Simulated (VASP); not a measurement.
OSZICAR of a VASP run on NbC (rock salt):

OSZICAR:
```
       N       E                     dE             d eps       ncg     rms          rms(c)
DAV:   1     0.183921866531E+03    0.18392E+03   -0.10165E+04  2880   0.165E+03
DAV:   2    -0.134678013849E+02   -0.19739E+03   -0.18892E+03  3324   0.580E+02
DAV:   3    -0.255229428807E+02   -0.12055E+02   -0.11513E+02  4312   0.117E+02
DAV:   4    -0.262048930146E+02   -0.68195E+00   -0.67022E+00  4240   0.257E+01
DAV:   5    -0.262376509685E+02   -0.32758E-01   -0.31782E-01  4612   0.501E+00    0.148E+01
DAV:   6    -0.225898595207E+02    0.36478E+01   -0.17639E+01  4716   0.408E+01    0.431E+00
DAV:   7    -0.225064550806E+02    0.83404E-01   -0.53599E-01  4272   0.892E+00    0.289E+00
DAV:   8    -0.225015005089E+02    0.49546E-02   -0.10740E-01  3392   0.313E+00    0.706E-01
DAV:   9    -0.224987048879E+02    0.27956E-02   -0.31759E-02  4500   0.133E+00    0.343E-01
DAV:  10    -0.224988198351E+02   -0.11495E-03   -0.15249E-03  4040   0.488E-01    0.173E-01
DAV:  11    -0.224985670834E+02    0.25275E-03   -0.10862E-03  3852   0.258E-01    0.331E-02
DAV:  12    -0.224985711763E+02   -0.40929E-05   -0.51103E-05  3892   0.763E-02    0.249E-02
DAV:  13    -0.224985700111E+02    0.11652E-05   -0.21760E-05  4596   0.644E-02    0.148E-02
DAV:  14    -0.224985697037E+02    0.30741E-06   -0.87592E-07  2012   0.157E-02
   1 F= -.16857754E+02 E0= -.16857782E+02  d E =-.168578E+02
       N       E                     dE             d eps       ncg     rms          rms(c)
DAV:   1    -0.237181771183E+02   -0.12196E+01   -0.84329E+01  3008   0.167E+02    0.167E+01
DAV:   2    -0.216821419314E+02    0.20360E+01   -0.54298E+00  3704   0.409E+01    0.482E+00
DAV:   3    -0.213172614588E+02    0.36488E+00   -0.22680E+00  4720   0.178E+01    0.270E+00
DAV:   4    -0.213666929386E+02   -0.49431E-01   -0.11720E-01  3916   0.364E+00    0.120E+00
DAV:   5    -0.213853418514E+02   -0.18649E-01   -0.60345E-02  5192   0.247E+00    0.116E+00
DAV:   6    -0.214075986773E+02   -0.22257E-01   -0.49986E-02  5384   0.235E+00    0.249E-01
DAV:   7    -0.214068007339E+02    0.79794E-03   -0.51676E-03  4700   0.829E-01    0.901E-02
DAV:   8    -0.214067238227E+02    0.76911E-04   -0.25641E-04  4284   0.234E-01    0.259E-02
DAV:   9    -0.214067190766E+02    0.47461E-05   -0.39335E-05  5148   0.495E-02    0.117E-02
DAV:  10    -0.214067165942E+02    0.24824E-05   -0.97047E-06  4600   0.391E-02    0.241E-03
DAV:  11    -0.214067166047E+02   -0.10435E-07   -0.20889E-07  1700   0.639E-03
   2 F= -.16500929E+02 E0= -.16500937E+02  d E =0.356825E+00
       N       E                     dE             d eps       ncg     rms          rms(c)
DAV:   1    -0.235729790647E+02   -0.21663E+01   -0.49419E+01  2992   0.130E+02    0.104E+01
DAV:   2    -0.226017472051E+02    0.97123E+00   -0.48243E+00  4036   0.362E+01    0.407E+00
DAV:   3    -0.223189717525E+02    0.28278E+00   -0.86502E-01  4804   0.110E+01    0.843E-01
DAV:   4    -0.223358444121E+02   -0.16873E-01   -0.13737E-01  5020   0.318E+00    0.904E-01
DAV:   5    -0.223531564718E+02   -0.17312E-01   -0.12634E-02  4920   0.102E+00    0.455E-01
DAV:   6    -0.223626697445E+02   -0.95133E-02   -0.28717E-02  5428   0.157E+00    0.818E-02
DAV:   7    -0.223626015508E+02    0.68194E-04   -0.57541E-04  3604   0.258E-01    0.104E-02
DAV:   8    -0.223626086107E+02   -0.70599E-05   -0.13485E-04  5288   0.741E-02    0.271E-02
DAV:   9    -0.223626116131E+02   -0.30024E-05   -0.85910E-06  3360   0.424E-02    0.542E-03
DAV:  10    -0.223626115489E+02    0.64183E-07   -0.21048E-07  1828   0.694E-03
   3 F= -.16887398E+02 E0= -.16887430E+02  d E =-.296442E-01
       N       E                     dE             d eps       ncg     rms          rms(c)
DAV:   1    -0.223554992803E+02    0.71123E-02   -0.77132E-03  2976   0.160E+00    0.138E-01
DAV:   2    -0.223553311302E+02    0.16815E-03   -0.64812E-04  3760   0.429E-01    0.458E-02
DAV:   3    -0.223552923759E+02    0.38754E-04   -0.15384E-04  5316   0.150E-01    0.172E-02
DAV:   4    -0.223552955798E+02   -0.32039E-05   -0.97614E-06  4048   0.265E-02    0.102E-02
DAV:   5    -0.223552985850E+02   -0.30052E-05   -0.10105E-05  4692   0.294E-02    0.925E-03
DAV:   6    -0.223552994182E+02   -0.83318E-06   -0.92381E-07  2188   0.112E-02
   4 F= -.16887465E+02 E0= -.16887497E+02  d E =-.297112E-01
```

### Question
Which electronic solver shows in the log?

### Answer
It is blocked Davidson (ALGO = Normal, or the opening steps of other solvers). The INCAR had ALGO = Normal.

### Question
Can the final energy be trusted as converged?

### Answer
Self-consistency was reached. It stopped with EDIFF = 1E-6, NELM = 100, NSW = 40 and EDIFFG = -0.02 after 4 ionic steps (LDA (Ceperley-Alder, Perdew-Zunger), plane waves, VASP's LDA PAW potentials (set 64)). Energy and stress use the plane-wave basis of the starting cell.

The compound is NbC in the rock salt structure. This run relaxes it under an external pressure of 45 GPa. Symmetry was kept, so distortions that lower it aren't found. The electron count is odd and the run is not spin-polarised, which forces a metal.
